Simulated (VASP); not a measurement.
Output of a VASP run:

File OSZICAR:
```
       N       E                     dE             d eps       ncg     rms          rms(c)
DAV:   1     0.235288863271E+03    0.23529E+03   -0.15031E+04  3040   0.169E+03
DAV:   2    -0.825131880734E+01   -0.24354E+03   -0.23879E+03  3912   0.408E+02
DAV:   3    -0.182794879073E+02   -0.10028E+02   -0.10021E+02  3352   0.933E+01
DAV:   4    -0.186497042753E+02   -0.37022E+00   -0.37012E+00  5360   0.135E+01
DAV:   5    -0.186519964224E+02   -0.22921E-02   -0.22921E-02  3288   0.112E+00    0.802E+00
DAV:   6    -0.173157608293E+02    0.13362E+01   -0.73763E+00  3256   0.191E+01    0.315E+00
DAV:   7    -0.173201271452E+02   -0.43663E-02   -0.19366E-01  4008   0.395E+00    0.168E+00
DAV:   8    -0.173386716595E+02   -0.18545E-01   -0.35168E-02  3936   0.234E+00    0.199E-01
DAV:   9    -0.173431539876E+02   -0.44823E-02   -0.84843E-03  4016   0.727E-01    0.138E-01
DAV:  10    -0.173440637551E+02   -0.90977E-03   -0.14620E-03  3656   0.295E-01    0.315E-02
DAV:  11    -0.173440757213E+02   -0.11966E-04   -0.98827E-05  4248   0.873E-02    0.162E-02
DAV:  12    -0.173440831080E+02   -0.73867E-05   -0.22632E-05  3672   0.467E-02    0.336E-03
DAV:  13    -0.173440834959E+02   -0.38789E-06   -0.46224E-06  4696   0.173E-02    0.401E-03
DAV:  14    -0.173440830244E+02    0.47155E-06   -0.10423E-06  3840   0.998E-03    0.642E-04
DAV:  15    -0.173440830258E+02   -0.14029E-08   -0.45160E-08  2760   0.218E-03
   1 F= -.17344083E+02 E0= -.17344083E+02  d E =-.173441E+02
       N       E                     dE             d eps       ncg     rms          rms(c)
DAV:   1    -0.173441132521E+02   -0.30228E-04   -0.35327E-02  3040   0.162E+00    0.169E-02
DAV:   2    -0.173441665613E+02   -0.53309E-04   -0.56232E-04  3472   0.208E-01    0.983E-03
DAV:   3    -0.173441648351E+02    0.17262E-05   -0.66618E-06  4816   0.217E-02    0.637E-03
DAV:   4    -0.173441633206E+02    0.15146E-05   -0.52737E-06  4280   0.265E-02    0.920E-04
DAV:   5    -0.173441634144E+02   -0.93797E-07   -0.91492E-07  3312   0.826E-03
   2 F= -.17344163E+02 E0= -.17344163E+02  d E =-.803886E-04
       N       E                     dE             d eps       ncg     rms          rms(c)
DAV:   1    -0.173439914126E+02    0.17191E-03   -0.16986E-01  3040   0.356E+00    0.373E-02
DAV:   2    -0.173442479205E+02   -0.25651E-03   -0.27052E-03  3440   0.457E-01    0.214E-02
DAV:   3    -0.173442396916E+02    0.82290E-05   -0.32212E-05  4864   0.477E-02    0.139E-02
DAV:   4    -0.173442324449E+02    0.72467E-05   -0.24873E-05  4232   0.575E-02    0.199E-03
DAV:   5    -0.173442328922E+02   -0.44729E-06   -0.43508E-06  3248   0.178E-02    0.156E-03
DAV:   6    -0.173442329015E+02   -0.92559E-08   -0.63259E-08  2248   0.237E-03
   3 F= -.17344233E+02 E0= -.17344233E+02  d E =-.149876E-03
```

File OUTCAR:
```
------------------------ aborting loop because EDIFF is reached ----------------------------------------
  FORCE on cell =-STRESS in cart. coord.  units (eV):
  Direction    XX          YY          ZZ          XY          YZ          ZX
  --------------------------------------------------------------------------------------
  Total       -0.0366428     -0.0369142     -0.0366428      0.0000000      0.0000000      0.1144273
  in kB       -1.3986922     -1.4090504     -1.3986922      0.0000000      0.0000000      4.3678018
  external PRESSURE =      -1.4021449 kB  Pullay stress =       0.0000000 kB
  volume of cell :       41.97
      direct lattice vectors                 reciprocal lattice vectors
    -0.020688002  2.758400236  2.758400236    -0.179915122  0.181264486  0.179915122
     2.737712234  0.000000000  2.737712234     0.182634242 -0.181264486  0.182634242
     2.758400236  2.758400236 -0.020688002     0.179915122  0.181264486 -0.179915122
 POSITION                                       TOTAL-FORCE (eV/Angst)
 -----------------------------------------------------------------------------------
      0.00000      0.00000      0.00000         0.000000     -0.000000     -0.000000
      1.36886      1.38405      1.36886         0.000000     -0.000612      0.000000
      4.10657      4.13275      4.10657        -0.000000      0.000612     -0.000000
 -----------------------------------------------------------------------------------
    total drift:                               -0.000000     -0.000000      0.000000
  FREE ENERGIE OF THE ION-ELECTRON SYSTEM (eV)
  ---------------------------------------------------
  free  energy   TOTEN  =       -17.3442329015 eV

  energy  without entropy=      -17.3442329015  energy(sigma->0) =      -17.34423290

 reached required accuracy - stopping structural energy minimisation
```
(Selected blocks of OUTCAR.)

POSCAR:
```
CaF2
1
   -0.0206880018     2.7584002356     2.7584002356
    2.7377122339     0.0000000000     2.7377122339
    2.7584002356     2.7584002356    -0.0206880018
Ca F
1 2
Direct
  0.0000000000   0.0000000000   1.0000000000
  0.2500000000   0.2500000000   0.2500000000
  0.7500000000   0.7500000000   0.7500000000
```

**Question.** Write an INCAR and KPOINTS that could have produced this output.

**Answer.** Several could match; the one computed here: the input of the run itself, PBE GGA, plane waves, VASP's PBE PAW potentials (set 64).

**KPOINTS**
```
Automatic mesh
0
Gamma
8 8 8
0 0 0
```

INCAR:
```
SYSTEM=CaF2
PREC=Accurate; ENCUT=600; LREAL=.FALSE.
LASPH=.TRUE.
EDIFF=1E-7; NELM=100; ALGO=Normal
ISMEAR=0; SIGMA=0.05
GGA=PE
IBRION=2; NSW=30; ISIF=2
EDIFFG=-0.01
LWAVE=.FALSE.; LCHARG=.FALSE.
```

POTCAR, in this order: Ca_sv F (PBE.64 set). Program: vasp_std.

The compound is CaF2 in the fluorite structure. This cell was strained or had an atom moved on purpose. Symmetry was kept, so distortions that lower it aren't found.
